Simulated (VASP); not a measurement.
# A slab model of W(110)-c(2x2)-Na, hollow site, part 2 of 3

Aim: model W(110)-c(2x2)-Na, hollow site by a slab and find how far its highest filled level lies below the vacuum.

VASP 6.6.1; LDA; plane waves and PAW (W, Na).

So far. Step 2 (Relaxing the slab): The run ended after 36 ionic steps, 0.416 eV below its first step, once the forces on the free atoms met EDIFFG = -0.03.

## Step 3: Vacuum level and density of states

A static run writes the electrostatic potential without exchange and correlation (LVHAR), which is flat in the vacuum and gives the level to count from. The dipole correction cancels the field that unlike faces would set up across the vacuum.

Input file INCAR:

```
SYSTEM = NaW8
PREC = Normal
ENCUT = 300
EDIFF = 1E-06
NELM = 120
ISMEAR = -1
SIGMA = 0.1
LREAL = .FALSE.
ALGO = Fast
GGA = CA
NBANDS = 46
LASPH = .TRUE.
LORBIT = 11
LWAVE = .TRUE.
LCHARG = .TRUE.
IDIPOL = 3
LDIPOL = .TRUE.
DIPOL = 0.5 0.5 0.471
LVHAR = .TRUE.
LVACPOTAV = .TRUE.
LELF = .TRUE.
NEDOS = 1500
```

Input file POSCAR:

```
NaW8
1.0
    4.4689148571      0.0000000000      0.0000000000
    0.0000000000      3.1600000000      0.0000000000
    0.0000000000      0.0000000000     26.6833161240
W Na
8 1
Direct
    0.9835493267      0.0000000000      0.3257774881
    0.4833259454      0.5000000000      0.3258552520
    0.9828058603      0.5000000000      0.4047707830
    0.4828676237      0.0000000000      0.4049108210
    0.9820678028      0.0000000000      0.4870628925
    0.4820043235      0.5000000000      0.4873710515
    0.9813041132      0.5000000000      0.5663090755
    0.4810829449      0.0000000000      0.5684124240
    0.9809920595      0.0000000000      0.6642664325
```

Input file KPOINTS:

```
Automatic mesh
0
Gamma
6 9 1
0 0 0
```

Input file KPOINTS_OPT:

```
Line mode
14
Line-mode
Reciprocal
  0.00000000   0.00000000   0.00000000 GAMMA
 -0.50000000   0.00000000   0.00000000 X

 -0.50000000   0.00000000   0.00000000 X
 -0.50000000  -0.50000000   0.00000000 S

 -0.50000000  -0.50000000   0.00000000 S
  0.00000000  -0.50000000   0.00000000 Y

  0.00000000  -0.50000000   0.00000000 Y
  0.00000000   0.00000000   0.00000000 GAMMA

  0.00000000   0.00000000   0.00000000 GAMMA
 -0.50000000  -0.50000000   0.00000000 S
```

Potentials, in the order of the species: W and Na (LDA family, release 64).

Launch:

```sh
mpirun -np 4 vasp_std
```

The program printed:

```text
[banner, memory and clock lines left out]
running    4 mpi-ranks, on    1 nodes
 distrk:  each k-point on    4 cores,    1 groups
 distr:  one band on    1 cores,    4 groups

 POSCAR found type information on POSCAR W Na
 POSCAR found :  2 types and       9 ions
 LDA part: xc-table for (Slater(with rela. corr.)+CA(PZ))
 , standard interpolation
|                                                                             |
|           W    W    AA    RRRRR   N    N  II  N    N   GGGG   !!!           |
|           W    W   A  A   R    R  NN   N  II  NN   N  G    G  !!!           |
|           W    W  A    A  R    R  N N  N  II  N N  N  G       !!!           |
|           W WW W  AAAAAA  RRRRR   N  N N  II  N  N N  G  GGG   !            |
|           WW  WW  A    A  R   R   N   NN  II  N   NN  G    G                |
|           W    W  A    A  R    R  N    N  II  N    N   GGGG   !!!           |
|                                                                             |
|     The number of bands has been changed from the values supplied in        |
|     The orbitals not found in the WAVECAR file will be initialized with     |
|     random numbers, which is usually adequate. For correlated               |
|     calculations, however, you should redo the groundstate calculation.     |
|     I found NBANDS = 46. Now, NBANDS = 48.                                  |
|                                                                             |

 POSCAR, INCAR and KPOINTS ok, starting setup
 FFT: planning ... GRIDC
 FFT: planning ... GRID_SOFT
 FFT: planning ... GRID
 WAVECAR not read
 entering main loop
       N       E                     dE             d eps       ncg     rms          rms(c)
DAV:   1     0.144888435746E+03    0.14489E+03   -0.12592E+04  1920   0.510E+02
DAV:   2    -0.931614195828E+02   -0.23805E+03   -0.21065E+03  2616   0.145E+02
DAV:   3    -0.115650686565E+03   -0.22489E+02   -0.21106E+02  2400   0.434E+01
DAV:   4    -0.116443865992E+03   -0.79318E+00   -0.77847E+00  2552   0.915E+00
DAV:   5    -0.116471337481E+03   -0.27471E-01   -0.27433E-01  2728   0.152E+00    0.592E+01
RMM:   6    -0.112903807546E+03    0.35675E+01   -0.66408E+00  2125   0.706E+00    0.276E+01
RMM:   7    -0.322457243659E+03   -0.20955E+03   -0.74973E+01  3473   0.162E+01    0.443E+01
RMM:   8    -0.122158652219E+03    0.20030E+03   -0.44767E+01  3223   0.151E+01    0.177E+01
RMM:   9    -0.109599367262E+03    0.12559E+02   -0.82132E+00  2286   0.707E+00    0.599E+00
RMM:  10    -0.109431949524E+03    0.16742E+00   -0.12426E+00  2387   0.331E+00    0.305E+00
RMM:  11    -0.109395618655E+03    0.36331E-01   -0.21646E-01  2541   0.136E+00    0.226E+00
RMM:  12    -0.109378694078E+03    0.16925E-01   -0.47841E-02  2712   0.576E-01    0.172E+00
RMM:  13    -0.109384543129E+03   -0.58491E-02   -0.26403E-02  2406   0.426E-01    0.111E+00
RMM:  14    -0.109355557626E+03    0.28986E-01   -0.13071E-02  2453   0.317E-01    0.401E-01
RMM:  15    -0.109351320442E+03    0.42372E-02   -0.64138E-03  2574   0.191E-01    0.233E-01
RMM:  16    -0.109351344367E+03   -0.23925E-04   -0.17530E-03  2759   0.106E-01    0.171E-01
RMM:  17    -0.109350629087E+03    0.71528E-03   -0.11751E-03  2529   0.783E-02    0.726E-02
RMM:  18    -0.109351015587E+03   -0.38650E-03   -0.31004E-04  2652   0.459E-02    0.461E-02
RMM:  19    -0.109351121398E+03   -0.10581E-03   -0.16631E-04  2726   0.265E-02    0.358E-02
RMM:  20    -0.109351249479E+03   -0.12808E-03   -0.43663E-05  2760   0.143E-02    0.322E-02
RMM:  21    -0.109351395840E+03   -0.14636E-03   -0.47215E-05  2591   0.122E-02    0.194E-02
RMM:  22    -0.109351460881E+03   -0.65042E-04   -0.27527E-05  2635   0.870E-03    0.137E-02
RMM:  23    -0.109351500878E+03   -0.39997E-04   -0.93602E-06  2384   0.523E-03    0.756E-03
RMM:  24    -0.109351523145E+03   -0.22266E-04   -0.39611E-06  2066   0.310E-03    0.390E-03
RMM:  25    -0.109351534689E+03   -0.11544E-04   -0.20245E-06  1992   0.216E-03    0.310E-03
RMM:  26    -0.109351542142E+03   -0.74537E-05   -0.15782E-06  2004   0.167E-03    0.187E-03
RMM:  27    -0.109351548095E+03   -0.59528E-05   -0.72997E-07  1778   0.132E-03    0.115E-03
RMM:  28    -0.109351553257E+03   -0.51617E-05   -0.65628E-07  1805   0.122E-03    0.844E-04
RMM:  29    -0.109351556927E+03   -0.36702E-05   -0.28710E-07  1487   0.931E-04    0.801E-04
RMM:  30    -0.109351558962E+03   -0.20349E-05   -0.17916E-07  1319   0.767E-04    0.550E-04
RMM:  31    -0.109351559684E+03   -0.72202E-06   -0.58292E-08  1005   0.698E-04
|                                                                             |
|           W    W    AA    RRRRR   N    N  II  N    N   GGGG   !!!           |
|           W    W   A  A   R    R  NN   N  II  NN   N  G    G  !!!           |
|           W    W  A    A  R    R  N N  N  II  N N  N  G       !!!           |
|           W WW W  AAAAAA  RRRRR   N  N N  II  N  N N  G  GGG   !            |
|           WW  WW  A    A  R   R   N   NN  II  N   NN  G    G                |
|           W    W  A    A  R    R  N    N  II  N    N   GGGG   !!!           |
|                                                                             |
|     Did not find any points to average over, which means that no vacuum     |
|     field-free region was found. Please increase the size of  your cell     |
|     in the dimension of the dipole correction to obtain accurate            |
|     workfunction values.                                                    |
|                                                                             |

   1 F= -.10935156E+03 E0= -.10924502E+03  d E =-.213072E+00
 Start KPOINTS_OPT (optional k-point list driver)
k-point batch [1-20\70]
       N       E                     dE             ncg
DAV:   1     0.193203272036E+04   -0.69377E+04     1920
DAV:   2    -0.214402198799E+04   -0.40761E+04     2408
DAV:   3    -0.264173644644E+04   -0.49771E+03     2520
DAV:   4    -0.266629775302E+04   -0.24561E+02     2816
DAV:   5    -0.266705891582E+04   -0.76116E+00     2768
DAV:   6    -0.266708895608E+04   -0.30040E-01     2976
DAV:   7    -0.266708939657E+04   -0.44049E-03     2736
DAV:   8    -0.266708941428E+04   -0.17709E-04     2752
DAV:   9    -0.266708941480E+04   -0.51985E-06     2016
[...]
k-point batch [61-70\70]
       N       E                     dE             ncg
DAV:   1     0.198328163708E+04   -0.89745E+04      960
DAV:   2    -0.141567674309E+03   -0.21248E+04     1360
DAV:   3    -0.368468379355E+03   -0.22690E+03     1200
DAV:   4    -0.376622024753E+03   -0.81536E+01     1336
DAV:   5    -0.376838459699E+03   -0.21643E+00     1288
DAV:   6    -0.376845570811E+03   -0.71111E-02     1392
DAV:   7    -0.376845847972E+03   -0.27716E-03     1400
DAV:   8    -0.376845851469E+03   -0.34960E-05     1240
DAV:   9    -0.376845851632E+03   -0.16393E-06      888
 writing wavefunctions
```

Elapsed: 2.4 min, on 4 MPI ranks of Intel Xeon Platinum 8259CL at 2.50GHz (Skylake/Cascade Lake), shared host; peak memory 0.75 GiB.

From OUTCAR (step 3):

```text
The static configuration has the point symmetry C_1h.

 Found     20 irreducible k-points:

   k-points           NKPTS =     20   k-points in BZ     NKDIM =     20   number of bands    NBANDS=     48

   NELECT =      49.0000    total number of electrons

 dipolmoment           0.000000      0.000000     -0.203095 electrons x Angstroem

 E-fermi :   0.5023

 k-point     1 :       0.0000    0.0000    0.0000
  band No.  band energies     occupation
    ...
     19      -0.8089      2.00000
     20      -0.7104      1.99999
     21      -0.6226      1.99997
     22      -0.2861      1.99925
     23       0.5640      0.70128
     24       1.0246      0.01073
     25       1.0640      0.00725
     26       1.0944      0.00535
     27       1.3710      0.00034
     28       1.5916      0.00004
    ...

 k-point     2 :       0.1667    0.0000    0.0000
  band No.  band energies     occupation
    ...
     20      -0.6885      1.99999
     21      -0.4885      1.99990
     22      -0.4636      1.99987
     23       0.1705      1.93008
     24       0.3148      1.73404
     25       0.7556      0.14715
     26       0.8968      0.03797
     27       1.2441      0.00120
     28       1.2765      0.00087
     29       1.4641      0.00013
    ...

  Total      -10.7640561    -14.0994489     -0.4026724      0.0000000      0.0000000      0.1464650
  in kB      -45.7675401    -59.9492501     -1.7121172      0.0000000      0.0000000      0.6227525
  external PRESSURE =     -35.8096358 kB  Pullay stress =       0.0000000 kB

 POSITION                                       TOTAL-FORCE (eV/Angst)
 -----------------------------------------------------------------------------------
      4.39540      0.00000      8.69282        -0.017485      0.000000     -0.002402
      2.15994      1.58000      8.69490        -0.003939      0.000000     -0.001076
      4.39208      1.58000     10.80063         0.002256      0.000000      0.001868
      2.15789      0.00000     10.80436        -0.002959      0.000000     -0.003510
      4.38878      0.00000     12.99645        -0.003981      0.000000      0.003817
      2.15404      1.58000     13.00468         0.001317      0.000000      0.002925
      4.38536      1.58000     15.11100         0.006815      0.000000     -0.001454
      2.14992      0.00000     15.16713         0.018274      0.000000     -0.000778
      4.38397      0.00000     17.72483        -0.000299      0.000000      0.000609
 -----------------------------------------------------------------------------------
    total drift:                                0.001928      0.000000      0.001431

  FREE ENERGIE OF THE ION-ELECTRON SYSTEM (eV)
  ---------------------------------------------------
  free  energy   TOTEN  =      -109.3515596839 eV

  energy  without entropy=     -109.1384876034  energy(sigma->0) =     -109.24502364

 vacuum level on the upper side and lower side of the slab         2.959         5.561

 total charge
# of ion       s       p       d       tot
------------------------------------------
    1        0.692   0.542   4.184   5.418
    2        0.692   0.542   4.183   5.418
    3        0.697   0.718   4.339   5.754
    4        0.696   0.719   4.336   5.751
    5        0.694   0.710   4.338   5.742
    6        0.689   0.709   4.318   5.716
    7        0.692   0.583   4.221   5.497
    8        0.680   0.553   4.155   5.388
    9        0.113   0.039   0.000   0.152
--------------------------------------------------
tot          5.646   5.116  34.073  44.835

[... 6 parts as in an earlier step ...]

[... 6 further parts left out ...]
```

Numbers from this step:

```yaml
electronic_cycles: 31
free_energy_toten: -109.3516 eV
fermi_energy: 0.5023 eV
dos_at_the_fermi_level: 6.417 states/eV/cell
dipole_moment: 0, 0, -0.2031 e·Å
vacuum_levels: 2.959, 5.561 eV
work_functions_of_the_upper_and_lower_face: 2.457, 5.059 eV
```

The electronic bands at the labelled points (eV, zero at the Fermi level; # counts the bands kept):

```csv
point,#21,#22,#23,#24,#25,#26,#27,#28
Γ,-1.12,-0.79,0.06,0.52,0.56,0.59,0.87,1.09
0.46 of the way,-1.05,-0.73,-0.71,-0.52,0.05,0.26,0.30,0.45
X,-1.00,-0.99,-0.81,-0.78,-0.38,-0.30,0.03,0.07
0.46 of the way,-1.87,-1.79,-1.58,-1.58,0.09,0.34,0.88,0.88
S,0.44,0.58,0.65,0.72,1.71,1.81,1.83,1.84
0.54 of the way,-0.89,-0.69,-0.27,-0.22,0.29,0.47,0.75,0.85
Y,-1.40,-1.33,-1.17,-1.01,-0.84,-0.71,0.73,0.77
0.46 of the way,-1.41,-1.01,-0.73,-0.12,0.18,0.21,0.26,0.58
Γ,-1.12,-0.79,0.06,0.52,0.56,0.59,0.87,1.09
0.54 of the way,-1.49,-1.32,-1.20,-0.98,-0.08,0.10,0.63,0.97
S,0.44,0.58,0.65,0.72,1.71,1.81,1.83,1.84
```

Of the projections kept (W, Na), the largest for each band there; the rest of the weight can lie on other orbitals:

```csv
point,#21,#22,#23,#24,#25,#26,#27,#28
Γ,W 1.00,W 0.98,W 0.93,W 1.00,W 1.00,W 0.99,W 0.98,W 1.00
X,W 1.00,W 1.00,W 1.00,W 1.00,W 1.00,W 0.99,W 1.00,W 0.99
S,W 0.96,W 1.00,W 0.99,W 1.00,W 0.97,W 1.00,W 1.00,W 1.00
Y,W 1.00,W 1.00,W 1.00,W 1.00,W 1.00,W 1.00,W 1.00,W 1.00
Γ,W 1.00,W 0.98,W 0.93,W 1.00,W 1.00,W 0.99,W 0.98,W 1.00
S,W 0.96,W 1.00,W 0.99,W 1.00,W 0.97,W 1.00,W 1.00,W 1.00
```

The density of states has structure finer than the step of the table below, so its rows give means over 0.5 eV, whole bins alone (the curve runs from -10.2 to 7.29 eV). Peaks (eV: height): total -4.86: 8.42, -2.58: 11.0, 1.86: 11.3, 3.08: 13.4; W s -7.84: 0.680, -5.85: 1.97, -4.98: 1.66; W p -4.86: 0.752, -1.71: 1.30, -0.95: 1.04, 0.28: 0.977; W d -4.86: 5.52, -3.40: 9.62, 3.08: 11.0.

Means over bins of 0.058 eV. Table of density of states by energy, zero at the Fermi level; means over each step; values in states/eV/cell:

```csv
energy (eV),total,W s,W p,W d
-9.5,0.0355,0.0305,9.0e-4,8.7e-5
-9.0,0.328,0.276,0.0145,0.00152
-8.5,0.340,0.279,0.0212,0.00348
-8.0,0.639,0.489,0.0634,0.0210
-7.5,0.688,0.502,0.0702,0.0402
-7.0,1.10,0.731,0.142,0.113
-6.5,1.80,1.01,0.220,0.406
-6.0,4.63,1.69,0.362,2.32
-5.5,4.86,1.28,0.409,2.87
-5.0,7.28,1.52,0.645,4.63
-4.5,7.34,1.14,0.666,5.08
-4.0,5.19,0.436,0.495,3.97
-3.5,9.17,0.168,0.697,8.03
-3.0,9.57,0.172,0.799,8.09
-2.5,10.5,0.279,1.14,8.16
-2.0,10.1,0.280,1.21,7.56
-1.5,8.89,0.276,1.13,6.48
-1.0,6.88,0.237,0.939,4.71
-0.5,5.57,0.172,0.764,3.63
0.0,6.50,0.169,0.781,4.16
0.5,7.68,0.176,0.915,4.95
1.0,8.07,0.139,0.574,5.81
1.5,9.65,0.165,0.531,7.35
2.0,10.4,0.168,0.487,8.20
2.5,11.2,0.125,0.326,8.93
3.0,12.4,0.218,0.307,10.2
3.5,9.90,0.253,0.469,7.43
4.0,7.56,0.250,0.538,4.97
4.5,5.42,0.154,0.481,3.12
5.0,3.56,0.117,0.312,1.70
5.5,1.77,0.0701,0.233,0.786
6.0,2.11,0.0762,0.308,0.810
6.5,0.628,0.0148,0.0786,0.372
7.0,0.00949,1.1e-4,9.3e-4,0.00642
```

Zero at the Fermi level. The planar average of the electrostatic potential by height:

```csv
height (Å),planar average of the electrostatic potential (eV)
0.0,5.06
0.5,5.06
1.0,5.06
1.5,5.06
2.0,5.06
2.5,5.06
3.0,5.06
3.5,5.06
4.0,5.06
4.5,5.06
5.0,5.05
5.5,5.03
6.0,4.96
6.5,4.70
7.0,3.85
7.5,1.03
8.0,-5.73
8.5,-11.5
9.0,-10.9
9.5,-5.19
10.0,-5.31
10.5,-11.3
11.0,-12.2
11.5,-6.43
12.0,-3.35
12.5,-9.02
13.0,-12.8
13.5,-9.04
14.0,-3.59
14.5,-6.99
15.0,-11.9
15.5,-10.1
16.0,-3.22
16.5,1.63
17.0,1.29
17.5,-2.20
18.0,-2.62
18.5,0.120
19.0,1.33
19.5,1.90
20.0,2.19
20.5,2.33
21.0,2.40
21.5,2.43
22.0,2.45
22.5,2.45
23.0,2.46
23.5,2.46
24.0,2.46
24.5,2.46
25.0,2.46
25.5,2.49
26.0,4.19
26.5,5.06
```

Density of states in the PAW spheres, an atom over height of the layer and energy from the Fermi level.

Values in states/eV, 22 rows by 6 columns, each cell a mean:
```
0.92 0.55 0.55 0.83 0.91 0.07
0.78 0.44 0.45 0.92 0.87 0.07
0.76 0.30 0.35 0.81 0.81 0.05
1.00 0.39 0.46 0.84 0.89 0.04
0.97 0.54 0.59 0.92 0.95 0.03
1.39 0.79 0.83 1.12 1.16 0.04
1.24 0.97 1.01 1.29 1.33 0.05
1.13 1.09 1.09 1.38 1.33 0.06
1.15 1.14 1.13 1.32 1.26 0.04
0.92 1.37 1.36 1.02 0.97 0.02
0.77 1.46 1.40 0.81 0.77 0.01
0.54 0.74 0.71 0.55 0.52 0.00
0.72 0.80 0.79 0.74 0.72 0.00
0.85 1.00 0.98 0.83 0.81 0.00
0.66 0.99 0.94 0.63 0.59 0.00
0.37 0.77 0.76 0.36 0.34 0.00
0.40 0.88 0.84 0.39 0.36 0.00
0.22 0.44 0.42 0.22 0.21 0.00
0.13 0.24 0.23 0.13 0.13 0.00
0.08 0.16 0.16 0.08 0.08 0.00
0.06 0.09 0.09 0.07 0.06 0.00
0.05 0.13 0.13 0.05 0.05 0.00
```
Columns: height of the layer (Å) from 8.7 to 17.7 (not evenly spaced); rows upwards: energy from the Fermi level (eV) from -7.9 to 0.5.

Electrostatic potential energy in the ca plane at fractional y = 0.000, with atoms of W and Na within 0.2 Å of it. With pseudopotentials it is smooth inside the atoms' cores, unlike the true potential.

Ten even steps from '0' (-31 eV) to '9' (3 eV), each cell a mean:
```
00147999985100148999999830016899999999999999
21368999986311368999999963258999999999999999
55689888898655689888999998789999999999999999
88898645689988898655689999999999999999999999
99986311368999986311358999999999999999999999
99985100148999985100147999999999999999999999
99985100148999985100148999999999999999999999
99986311368999996321368999999999999999999999
88898655689888898655689999999999999999999999
55679888898655689988999987788999999999999999
11258999986311368999999962248999999999999999
00147999985100148999999830016899999999999999
```
Columns run along c (16.0 Å, from fractional 0.32 to 0.92 of the cell; values clipped at the 3rd and 97th percentile), rows up along a (4.5 Å). Atoms in or near the plane, at fractional coordinates: W at (0.33, 0.98), W at (0.40, 0.48), W at (0.49, 0.98), W at (0.57, 0.48), Na at (0.66, 0.98).

ELF in the ca plane at fractional y = 0.000, with atoms of W and Na within 0.2 Å of it. It is the smooth field of the valence electrons, not physical close to the nuclei.

Ten even steps from '0' (0.00) to '9' (0.56), each cell a mean:
```
00015987875100026888888620002687542100000000
10025888985100025889999841013676532100000000
44346766776434346667889864235665421100000000
87775323347877776323335665555554321000000000
99885100025898885100012445554443211000000000
87885100025887886100012334444332210000011000
88885100025887885100012334444332210000000000
99885100125998885200113455555443211000000040
87666334347776676334445665555654321000000000
33236777786333236778899863235665431100000000
00025888985100025899999840013676532100000000
00016987875100026888888610002687642100000000
```
Columns run along c (16.0 Å, from fractional 0.32 to 0.92 of the cell), rows up along a (4.5 Å). Atoms in or near the plane, at fractional coordinates: W at (0.33, 0.98), W at (0.40, 0.48), W at (0.49, 0.98), W at (0.57, 0.48), Na at (0.66, 0.98).

Valence density in the ca plane at fractional y = 0.000, with atoms of W and Na within 0.2 Å of it. It is the smooth field of the valence electrons, not physical close to the nuclei.

Ten even steps from '0' (0.00 e/Å³) to '9' (0.81 e/Å³), each cell a mean:
```
98654333345788764333211000000000000000000000
67544333334567543333221000000000000000000000
55433333333455433344321000000000000000000000
33333455433333333455421000000000000000000000
33334577543333334577531000000000000000000000
23345789754333345689851000000000000000000000
23345688754333345689841000000000000000000000
33334577543333334567531000000000000000000000
34333455433333333455421000000000000000000000
55433333333455433333321000000000000000000000
67544333334577543333221000000000000000000000
98654333345799764333211000000000000000000000
```
Columns run along c (16.0 Å, from fractional 0.32 to 0.92 of the cell), rows up along a (4.5 Å). Atoms in or near the plane, at fractional coordinates: W at (0.33, 0.98), W at (0.40, 0.48), W at (0.49, 0.98), W at (0.57, 0.48), Na at (0.66, 0.98).

The map of layer states is cut here 0.5 eV above the Fermi level, so it leaves out the states above that.

The vacuum level lies 2.46 eV above the Fermi level at the upper face; the two faces differ by 2.60 eV, the step that the slab's dipole of -0.203 e·Å makes.

VASP counts the dipole in electrons times Å, so a positive number points the physical dipole along −c.

The program found no field-free point at its default tolerance, but its printed level agrees with the flat part of the planar average.

On this mesh the fine structure of the density of states is sampling noise, and high empty states may be cut by the number of bands.

(Continued in part 3 of 3.)

[Lines on the potential files, build, host, timing and source positions are cut from VASP's logs without a mark.]

[Logs are printed without paths, hosts, clocks, repeated set-up lines and the standing remarks that a program may print on its own settings, such as how far it seeks lower states.]

[Hosts, paths, dates, database ids (printed as entryN), source tags and the programs' standing remarks are cut or masked in the printed files.]

[Runs that stopped without an error message from VASP are left out.]

[In band tables of VASP the shares of atoms and orbitals are scaled to a sum of 1 inside the atoms' spheres.]
